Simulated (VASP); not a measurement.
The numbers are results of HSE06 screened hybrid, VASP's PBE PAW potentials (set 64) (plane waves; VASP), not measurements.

Input for VASP

### POSCAR
```
Sr8Ti8FO23
7.892820
  0.9999999723   0.0000000000   0.0000000000
  0.0000000000   0.9999999723   0.0000000000
  0.0000000000   0.0000000000   0.9999999723
Sr Ti O F
8 8 23 1
Cartesian
  0.9846317904   0.9738613410   0.9989340162
  0.9923576879   0.9798387384   0.4946627576
  0.9839427561   0.4963236466   0.9980243129
  0.9913812140   0.4931912584   0.4982531246
  0.4957425591   0.9733688032   0.9938064345
  0.4925106926   0.9769308827   0.4931684122
  0.4995636459   0.4962369185   0.9919755426
  0.4984612016   0.4939809342   0.4965194679
  0.2385848006   0.2363640043   0.2328532242
  0.2369684842   0.2359211411   0.7619474565
  0.2427331680   0.7295538333   0.2472789688
  0.2419933768   0.7305146493   0.7457695170
  0.7350850390   0.2347602400   0.2394770968
  0.7347110710   0.2340283395   0.7387408270
  0.7416217477   0.7315579881   0.2460251322
  0.7425248263   0.7333469743   0.7430983648
  0.2619159936   0.0100946706   0.2598257826
  0.0106673295   0.2631257460   0.2638235808
  0.2620692515   0.2625464839   0.9995078820
  0.2629414885   0.0106760794   0.7374665770
  0.0086606720   0.2681245454   0.7524252535
  0.2653174315   0.4989102609   0.2627180770
  0.0025095792   0.7599065587   0.2463470292
  0.2497299591   0.7645771460   0.9983194097
  0.2626899712   0.5002627706   0.7353531374
  0.0013334586   0.7632242009   0.7515055393
  0.2467631356   0.7660978812   0.4983972361
  0.7651152915   0.0065736457   0.2572883721
  0.5039261739   0.2600391558   0.2662547478
  0.7619928451   0.2644295347   0.0063364413
  0.7590375470   0.0065585614   0.7681824147
  0.5036005673   0.2681229834   0.7512093112
  0.7654517161   0.2580247550   0.5070886076
  0.7620098927   0.5011117066   0.2635981990
  0.5013851245   0.7631676533   0.2482399987
  0.7471378431   0.7580956228   0.0035632512
  0.7594244119   0.5030517014   0.7613072403
  0.5010438113   0.7626934303   0.7505719024
  0.7485754114   0.7649830018   0.5021813911
  0.2614764768   0.2608476568   0.5023813516
```

INCAR:
```
AEXX  =  0.25
ALGO  =  Normal
EDIFF  =  1E-5
ENCUT  =  400
GGA  =  PE
HFSCREEN  =  0.2
ISIF  =  0
ISMEAR  =  0
ISPIN  =  2
ISYM  =  0
LASPH  =  .TRUE.
LCHARG  =  .FALSE.
LHFCALC  =  .TRUE.
LMAXMIX  =  4
LORBIT  =  10
LREAL  =  Auto
LWAVE  =  .FALSE.
NELM  =  50
NELMIN  =  4
NUPDOWN  =  1
PREC  =  Normal
PRECFOCK  =  Fast
SIGMA  =  0.05
SYSTEM  =  Sr8Ti8FO23
```

**KPOINTS**
```
K-points
0
Gamma
1 1 1
0 0 0
```

POTCAR, in this order: Sr_sv Ti O F (PBE.64 set). Program: vasp_gam. Read from the step before: WAVECAR. The INCAR's line for the spin-polarised start is left out here.

What VASP printed:

### OSZICAR
```
       N       E                     dE             d eps       ncg     rms          rms(c)
DAV:   1    -0.381395047102E+03   -0.38140E+03   -0.13688E+01   720   0.176E+01    0.130E+01
DAV:   2    -0.380131242631E+03    0.12638E+01   -0.34624E+00   720   0.701E+00    0.485E+00
DAV:   3    -0.380286662862E+03   -0.15542E+00   -0.58678E-01   804   0.263E+00    0.304E+00
DAV:   4    -0.380240711351E+03    0.45952E-01   -0.22031E-01   768   0.160E+00    0.180E+00
DAV:   5    -0.380247475546E+03   -0.67642E-02   -0.33853E-02   816   0.502E-01    0.111E+00
DAV:   6    -0.380244302657E+03    0.31729E-02   -0.10265E-02   844   0.411E-01    0.547E-01
DAV:   7    -0.380244250962E+03    0.51695E-04   -0.25335E-03   736   0.141E-01    0.283E-01
DAV:   8    -0.380244037155E+03    0.21381E-03   -0.52169E-04   824   0.898E-02    0.156E-01
DAV:   9    -0.380244013188E+03    0.23967E-04   -0.15986E-04   712   0.411E-02    0.833E-02
DAV:  10    -0.380243997759E+03    0.15429E-04   -0.39693E-05   560   0.261E-02    0.454E-02
DAV:  11    -0.380243996094E+03    0.16651E-05   -0.19136E-05   412   0.151E-02
   1 F= -.38024400E+03 E0= -.38024400E+03  d E =-.657271E-15  mag=     1.0000
```

**OUTCAR**
```
------------------------ aborting loop because EDIFF is reached ----------------------------------------
  volume of cell :      491.70
      direct lattice vectors                 reciprocal lattice vectors
     7.892819781  0.000000000  0.000000000     0.126697432  0.000000000  0.000000000
     0.000000000  7.892819781  0.000000000     0.000000000  0.126697432  0.000000000
     0.000000000  0.000000000  7.892819781     0.000000000  0.000000000  0.126697432
 POSITION                                       TOTAL-FORCE (eV/Angst)
 -----------------------------------------------------------------------------------
      7.77152      7.68651      7.88441        -0.034637     -0.062448     -0.001619
      7.83250      7.73369      3.90428        -0.011059     -0.044856     -0.011804
      7.76608      3.91739      7.87723        -0.051673      0.012141     -0.016388
      7.82479      3.89267      3.93262        -0.024760     -0.005283     -0.005321
      3.91281      7.68262      7.84394         0.005374     -0.070259     -0.006072
      3.88730      7.71074      3.89249        -0.024014     -0.052562     -0.006284
      3.94297      3.91671      7.82948         0.010194      0.013744     -0.020004
      3.93426      3.89890      3.91894        -0.020057      0.004024     -0.005036
      1.88311      1.86558      1.83787        -0.101133     -0.108621     -0.000706
      1.87035      1.86208      6.01391        -0.107452     -0.105071      0.069568
      1.91585      5.75824      1.95173         0.078358      0.089159      0.101116
      1.91001      5.76582      5.88622         0.075204      0.078147     -0.036207
      5.80189      1.85292      1.89015        -0.037366     -0.088388     -0.026896
      5.79894      1.84714      5.83075        -0.028100     -0.060031     -0.072918
      5.85349      5.77406      1.94183         0.081029      0.052716      0.049135
      5.86061      5.78818      5.86514         0.066447      0.033990      0.057202
      2.06726      0.07968      2.05076        -0.112823      0.460019     -0.120632
      0.08420      2.07680      2.08231         0.384970     -0.101430     -0.128567
      2.06847      2.07223      7.88894        -0.116855     -0.126841      0.037980
      2.07535      0.08426      5.82069        -0.118521      0.501708      0.111466
      0.06836      2.11626      5.93876         0.422088     -0.144553      0.011972
      2.09410      3.93781      2.07359        -0.092337      0.149341     -0.078040
      0.01981      5.99781      1.94437         0.061891     -0.154582     -0.013442
      1.97107      6.03467      7.87956        -0.047492     -0.187511      0.006214
      2.07336      3.94848      5.80401        -0.101686      0.183922      0.053791
      0.01052      6.02399      5.93150         0.058299     -0.145018     -0.040398
      1.94766      6.04667      3.93376        -0.034712     -0.174243      0.027768
      6.03892      0.05188      2.03073        -0.124911      0.360963     -0.115726
      3.97740      2.05244      2.10150         0.261194     -0.120942     -0.111941
      6.01427      2.08709      0.05001        -0.133401     -0.091015      0.272746
      5.99095      0.05177      6.06313        -0.118239      0.347773     -0.096250
      3.97483      2.11625      5.92916         0.233071     -0.121196     -0.055393
      6.04157      2.03654      4.00236        -0.133441     -0.123243      0.249573
      6.01441      3.95518      2.08053        -0.110446      0.207085     -0.077292
      3.95734      6.02354      1.95931         0.097888     -0.143809     -0.020276
      5.89702      5.98351      0.02812        -0.039126     -0.157406      0.056511
      5.99400      3.97050      6.00886        -0.091412      0.247419     -0.105698
      3.95465      6.01980      5.92413         0.085158     -0.154534     -0.040988
      5.90837      6.03787      3.96363        -0.052217     -0.143095      0.075563
      2.06379      2.05882      3.96521        -0.053294     -0.055216      0.033292
 -----------------------------------------------------------------------------------
    total drift:                               -0.176982     -0.219587     -0.137495
  FREE ENERGIE OF THE ION-ELECTRON SYSTEM (eV)
  ---------------------------------------------------
  free  energy   TOTEN  =      -380.2439960940 eV

  energy  without entropy=     -380.2439960940  energy(sigma->0) =     -380.24399609

  exchange ACFDT corr.  =         0.00000000  see jH, gK, PRB 81, 115126

 total charge

# of ion       s       p       d       tot
------------------------------------------
    1        1.999   5.836   0.189   8.024
    2        1.997   5.834   0.176   8.007
    3        1.997   5.834   0.175   8.005
    4        1.996   5.835   0.171   8.002
    5        1.998   5.835   0.184   8.017
    6        1.998   5.836   0.183   8.017
    7        1.995   5.832   0.166   7.993
    8        1.996   5.836   0.170   8.002
    9        0.594   1.164   2.766   4.524
   10        0.593   1.182   2.746   4.522
   11        0.554   1.089   2.637   4.280
   12        0.555   1.093   2.641   4.290
   13        0.584   1.142   2.708   4.434
   14        0.586   1.152   2.721   4.459
   15        0.563   1.122   2.669   4.354
   16        0.563   1.122   2.668   4.353
   17        1.596   3.506   0.000   5.102
   18        1.595   3.501   0.000   5.096
   19        1.595   3.544   0.000   5.138
   20        1.597   3.506   0.000   5.102
   21        1.595   3.505   0.000   5.100
   22        1.593   3.525   0.000   5.118
   23        1.589   3.521   0.000   5.110
   24        1.588   3.511   0.000   5.099
   25        1.593   3.527   0.000   5.120
   26        1.589   3.520   0.000   5.109
   27        1.589   3.517   0.000   5.106
   28        1.595   3.516   0.000   5.110
   29        1.593   3.511   0.000   5.104
   30        1.592   3.507   0.000   5.100
   31        1.594   3.518   0.000   5.112
   32        1.593   3.517   0.000   5.110
   33        1.593   3.508   0.000   5.101
   34        1.594   3.528   0.000   5.121
   35        1.589   3.524   0.000   5.113
   36        1.588   3.530   0.000   5.118
   37        1.594   3.527   0.000   5.121
   38        1.589   3.523   0.000   5.112
   39        1.589   3.525   0.000   5.114
   40        1.778   4.447   0.000   6.225
--------------------------------------------------
tot         58.967 141.108  22.970 223.045

 magnetization (x)

# of ion       s       p       d       tot
------------------------------------------
    1       -0.000  -0.000   0.001   0.001
...
```
(Selected blocks of OUTCAR.)

**OUTCAR**
```
 val. band max:        3.9643863139   @ k =   0.0000   0.0000   0.0000

 cond. band min:       5.3230801592   @ k =   0.0000   0.0000   0.0000


 Fermi energy:         4.3102436105

 spin component 1

 k-point     1 :       0.0000    0.0000    0.0000
  band No.  band energies     occupation
      1     -33.6029      1.00000
      2     -33.4988      1.00000
      3     -33.4122      1.00000
      4     -33.3665      1.00000
      5     -33.3047      1.00000
      6     -33.2306      1.00000
      7     -33.1665      1.00000
      8     -33.1454      1.00000
      9     -24.0287      1.00000
     10     -17.9067      1.00000
     11     -17.7745      1.00000
     12     -17.7255      1.00000
     13     -17.5483      1.00000
     14     -17.3194      1.00000
     15     -17.0939      1.00000
     16     -17.0439      1.00000
     17     -16.9253      1.00000
     18     -16.7894      1.00000
     19     -16.7660      1.00000
     20     -16.7339      1.00000
     21     -16.6979      1.00000
     22     -16.6196      1.00000
     23     -16.5977      1.00000
     24     -16.5858      1.00000
     25     -16.5595      1.00000
     26     -16.5327      1.00000
     27     -16.4825      1.00000
     28     -16.4578      1.00000
     29     -16.3814      1.00000
     30     -16.3665      1.00000
     31     -16.3330      1.00000
     32     -16.2565      1.00000
     33     -14.4384      1.00000
     34     -14.3903      1.00000
     35     -14.3227      1.00000
     36     -14.2665      1.00000
     37     -14.2049      1.00000
     38     -14.1642      1.00000
     39     -14.1185      1.00000
     40     -14.1057      1.00000
     41     -14.0743      1.00000
     42     -14.0465      1.00000
     43     -13.9959      1.00000
     44     -13.9647      1.00000
     45     -13.9576      1.00000
     46     -13.9048      1.00000
     47     -13.8703      1.00000
     48     -13.8651      1.00000
     49     -13.8100      1.00000
...
```

The supercell is sampled at Γ alone, which is coarse: total energies, pressure and levels can be off, energies of defects by several tenths of an eV. The run has a spin-polarised start.

The cell is a 2×2×2 supercell of the cubic perovskite SrTiO3 with one O replaced by F (F_O2), neutral, with the Ti atoms displaced off-centre. F brings one electron more than O, and the line "val. band max" gives the level of this extra electron (3.96 eV, spin up), not the top of the host's valence band. Its distance to "cond. band min" is thus not the band gap of SrTiO3. The cell's shape comes from a PBE relaxation, and the atoms aren't relaxed under HSE06: forces of up to 0.5 eV/Å remain.
